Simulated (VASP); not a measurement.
Output of a VASP run:

OSZICAR:
```
       N       E                     dE             d eps       ncg     rms          rms(c)
DAV:   1     0.304031743848E+03    0.30403E+03   -0.19921E+04  1000   0.132E+03
DAV:   2    -0.199276591571E+01   -0.30602E+03   -0.29862E+03  1180   0.349E+02
DAV:   3    -0.226231221324E+02   -0.20630E+02   -0.20550E+02  1138   0.974E+01
DAV:   4    -0.228230967282E+02   -0.19997E+00   -0.19973E+00  1128   0.103E+01
DAV:   5    -0.228252142792E+02   -0.21176E-02   -0.21163E-02  1148   0.971E-01    0.115E+01
DAV:   6    -0.204647704282E+02    0.23604E+01   -0.87890E+00  1334   0.433E+01    0.856E+00
DAV:   7    -0.204960205245E+02   -0.31250E-01   -0.14604E+00  1042   0.873E+00    0.555E+00
DAV:   8    -0.204718716084E+02    0.24149E-01   -0.52186E-01  1074   0.605E+00    0.147E+00
DAV:   9    -0.204362340296E+02    0.35638E-01   -0.13430E-01  1134   0.328E+00    0.397E-01
DAV:  10    -0.204369431640E+02   -0.70913E-03   -0.19067E-02  1094   0.103E+00    0.192E-01
DAV:  11    -0.204371035930E+02   -0.16043E-03   -0.25347E-04  1216   0.129E-01    0.958E-02
DAV:  12    -0.204372599898E+02   -0.15640E-03   -0.13815E-04  1094   0.120E-01    0.507E-02
DAV:  13    -0.204372630179E+02   -0.30282E-05   -0.69388E-05  1116   0.638E-02    0.119E-02
DAV:  14    -0.204372638125E+02   -0.79458E-06   -0.31475E-06  1060   0.138E-02
   1 F= -.20437264E+02 E0= -.20437264E+02  d E =-.702067E-18  mag=     0.0000    -0.0000    -0.0000
```

### OUTCAR
```
------------------------ aborting loop because EDIFF is reached ----------------------------------------
  FORCE on cell =-STRESS in cart. coord.  units (eV):
  Direction    XX          YY          ZZ          XY          YZ          ZX
  --------------------------------------------------------------------------------------
  Total       -3.8932340     -3.8932340     -3.8932340      0.0000000     -0.0000000     -0.0000000
  in kB      -69.0570556    -69.0570556    -69.0570556      0.0000000     -0.0000000     -0.0000000
  external PRESSURE =     -69.0570556 kB  Pullay stress =       0.0000000 kB
  volume of cell :       90.33
      direct lattice vectors                 reciprocal lattice vectors
     4.486810000  0.000000000  0.000000000     0.222875495  0.000000000  0.000000000
     0.000000000  4.486810000  0.000000000     0.000000000  0.222875495  0.000000000
     0.000000000  0.000000000  4.486810000     0.000000000  0.000000000  0.222875495
  FREE ENERGIE OF THE ION-ELECTRON SYSTEM (eV)
  ---------------------------------------------------
  free  energy   TOTEN  =       -20.4372638125 eV

  energy  without entropy=      -20.4372638125  energy(sigma->0) =      -20.43726381

 total charge

# of ion       s       p       d       tot
------------------------------------------
    1        1.852   4.703   0.029   6.584
    2        0.260   0.221   9.682  10.163
    3        1.768   4.341   0.000   6.108
    4        1.768   4.341   0.000   6.108
    5        1.768   4.341   0.000   6.108
--------------------------------------------------
tot          7.415  17.946   9.711  35.071

 magnetization (x)

# of ion       s       p       d       tot
------------------------------------------
    1        0.000   0.000   0.000   0.000
    2        0.000   0.000   0.000   0.000
    3        0.000   0.000   0.000   0.000
    4        0.000   0.000   0.000   0.000
    5        0.000   0.000   0.000   0.000
--------------------------------------------------
tot          0.000   0.000   0.000   0.000

 magnetization (y)

# of ion       s       p       d       tot
------------------------------------------
    1        0.000   0.000  -0.000   0.000
    2        0.000   0.000   0.000   0.000
    3        0.000  -0.000   0.000  -0.000
    4        0.000  -0.000   0.000  -0.000
    5        0.000  -0.000   0.000  -0.000
--------------------------------------------------
tot          0.000  -0.000  -0.000  -0.000

 magnetization (z)

# of ion       s       p       d       tot
------------------------------------------
    1        0.000   0.000   0.000   0.000
    2       -0.000  -0.000   0.000  -0.000
    3        0.000   0.000   0.000   0.000
    4        0.000   0.000   0.000   0.000
    5        0.000   0.000   0.000   0.000
--------------------------------------------------
tot          0.000   0.000   0.000   0.000

 Ion:    1  E_soc:     -0.3253689

 Ion:    2  E_soc:     -0.0472609

...
```
(Selected blocks of OUTCAR.)

**POSCAR**
```
CsCdF3
1
    4.4868100000     0.0000000000     0.0000000000
    0.0000000000     4.4868100000     0.0000000000
    0.0000000000     0.0000000000     4.4868100000
Cs Cd F
1 1 3
Direct
  0.0000000000   0.0000000000   0.0000000000
  0.5000000000   0.5000000000   0.5000000000
  0.0000000000   0.5000000000   0.5000000000
  0.5000000000   0.0000000000   0.5000000000
  0.5000000000   0.5000000000   0.0000000000
```

Q: Reconstruct the remaining input files.

A: Several could match; the one computed here: the input of the run itself, PBEsol GGA with spin-orbit coupling, plane waves, VASP's PBE PAW potentials (set 64).

### KPOINTS
```
Automatic mesh
0
gamma
  5 5 5
```

### INCAR
```
! general
SYSTEM         =  CsCdF3
PREC           =  Accurate
ENCUT          =  400
LREAL          =  .FALSE.   ! projection in real space or not
LASPH          =  .TRUE.   ! aspherical one-centre terms

! electronic loop
EDIFF          =  1E-6   ! SCF stop (eV)
NELM           =  100   ! most electronic steps
ALGO           =  Normal
LMAXMIX        =  4

! smearing
ISMEAR         =  0   ! Gaussian
SIGMA          =  0.01   ! width (eV)

! functional
GGA            =  PS
GGA_COMPAT     =  .FALSE.

! spin
MAGMOM         =  15*0.0
LSORBIT        =  .TRUE.
LNONCOLLINEAR  =  .TRUE.

! ions
ISIF           =  2   ! forces and stress, cell fixed

! output
LWAVE          =  .FALSE.
LCHARG         =  .FALSE.
LORBIT         =  11
```

POTCAR, in this order: Cs_sv Cd F (PBE.64 set). Program: vasp_ncl.

At this cut-off the stress carries a Pulay error, which pulls relaxed volumes low.

The structure comes from a computed database's CsCdF3 entry (Pm-3m); how it stands against other phases isn't given here. The cell was not relaxed at this level. The run is one of a series of settings (GGA_COMPAT = .FALSE., LNONCOLLINEAR = .TRUE., LSORBIT = .TRUE., MAGMOM = 0.0 0.0 0.0 0.0 0.0 0.0 0.0 0.0 0.0 0.0 0.0 0.0 0.0 0.0 0.0, program vasp_ncl against the base run), some of them coarse on purpose.
